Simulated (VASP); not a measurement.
Output of a VASP run:

File OSZICAR:
```
       N       E                     dE             d eps       ncg     rms          rms(c)
DAV:   1     0.203692792524E+03    0.20369E+03   -0.14997E+04  2016   0.219E+03
DAV:   2     0.117288153838E+02   -0.19196E+03   -0.19028E+03  2016   0.435E+02
DAV:   3    -0.710569414337E+01   -0.18835E+02   -0.18747E+02  2296   0.145E+02
DAV:   4    -0.771242753727E+01   -0.60673E+00   -0.60583E+00  2254   0.282E+01
DAV:   5    -0.773630551825E+01   -0.23878E-01   -0.23868E-01  2780   0.523E+00    0.299E+00
DAV:   6    -0.770263838255E+01    0.33667E-01   -0.27706E-02  2402   0.236E+00    0.175E+00
DAV:   7    -0.768654880667E+01    0.16090E-01   -0.46217E-02  2146   0.249E+00    0.168E-01
DAV:   8    -0.768822071808E+01   -0.16719E-02   -0.52732E-03  2164   0.943E-01    0.582E-02
DAV:   9    -0.768861740605E+01   -0.39669E-03   -0.64874E-04  2500   0.170E-01    0.161E-02
DAV:  10    -0.768862309487E+01   -0.56888E-05   -0.34736E-05  2338   0.554E-02    0.580E-03
DAV:  11    -0.768862595139E+01   -0.28565E-05   -0.80567E-06  2098   0.188E-02    0.153E-03
DAV:  12    -0.768862649327E+01   -0.54189E-06   -0.16776E-07  1778   0.395E-03    0.498E-04
DAV:  13    -0.768862630795E+01    0.18532E-06   -0.61932E-08  1560   0.193E-03    0.110E-04
DAV:  14    -0.768862630094E+01    0.70163E-08   -0.72825E-09  1032   0.125E-03
   1 F= -.80482687E+01 E0= -.80482687E+01  d E =0.000000E+00
```

File OUTCAR:
```
------------------------ aborting loop because EDIFF is reached ----------------------------------------
 Edisp (eV)   -0.35964
  FORCE on cell =-STRESS in cart. coord.  units (eV):
  Direction    XX          YY          ZZ          XY          YZ          ZX
  --------------------------------------------------------------------------------------
  Total      -0.03970    -0.03970    -0.03970     0.00000     0.00000     0.00000
  in kB      -0.87934    -0.87934    -0.87934     0.00000     0.00000     0.00000
  external pressure =       -0.88 kB  Pullay stress =        0.00 kB
  volume of cell :       72.33
      direct lattice vectors                 reciprocal lattice vectors
     0.000000000  3.306911877  3.306911877    -0.151198465  0.151198465  0.151198465
     3.306911877  0.000000000  3.306911877     0.151198465 -0.151198465  0.151198465
     3.306911877  3.306911877  0.000000000     0.151198465  0.151198465 -0.151198465
 POSITION                                       TOTAL-FORCE (eV/Angst)
 -----------------------------------------------------------------------------------
      0.00000      0.00000      0.00000         0.000000      0.000000      0.000000
      1.65346      1.65346      1.65346        -0.000000     -0.000000     -0.000000
 -----------------------------------------------------------------------------------
    total drift:                                0.000000      0.000000      0.000000
  FREE ENERGIE OF THE ION-ELECTRON SYSTEM (eV)
  ---------------------------------------------------
  free  energy   TOTEN  =        -8.0482687047 eV

  energy  without entropy=       -8.0482687047  energy(sigma->0) =       -8.04826870

 total charge

# of ion       s       p       d       tot
------------------------------------------
    1        1.171   1.162   9.962  12.296
    2        1.171   1.162   9.962  12.296
--------------------------------------------------
tot          2.342   2.325  19.925  24.591
```
(Selected blocks of OUTCAR.)

File POSCAR:
```
Sn
1
    0.0000000000     3.3069118771     3.3069118771
    3.3069118771     0.0000000000     3.3069118771
    3.3069118771     3.3069118771     0.0000000000
Sn
2
Direct
  0.0000000000   0.0000000000   0.0000000000
  0.2500000000   0.2500000000   0.2500000000
```

Q: Reconstruct the remaining input files.

A: One answer among several that fit: the input of the run itself, PBE GGA with D3 dispersion (zero damping), plane waves, VASP's PBE PAW potentials (set 64).

File KPOINTS:
```
Regular mesh
0
Gamma
 11 11 11
```

INCAR:
```
PREC = Accurate
GGA = PE   ! PBE
LASPH = .True.   ! aspherical one-centre terms
LWAVE = .False.
LCHARG = .True.
EDIFF = 1E-7   ! SCF stop (eV)
LMAXMIX = 4   ! l cut-off of mixed one-centre charges
ENCUT = 520   ! plane-wave cut-off (eV)
NEDOS = 601
IVDW = 11   ! D3, zero damping
NELM = 100
LREAL = .False.
ISMEAR = -5
LORBIT = 11
SYSTEM = Sn
ALGO = Normal
ISIF = 2   ! forces and stress, cell fixed
```

POTCAR, in this order: Sn_d (PBE.64 set). Program: vasp_std.

For a metal the tetrahedron method with Blöchl corrections gives inexact stress and forces.

The compound is Sn in the diamond structure, grey tin, stable below 13 °C. It was relaxed first, which changed the volume by +6 %.
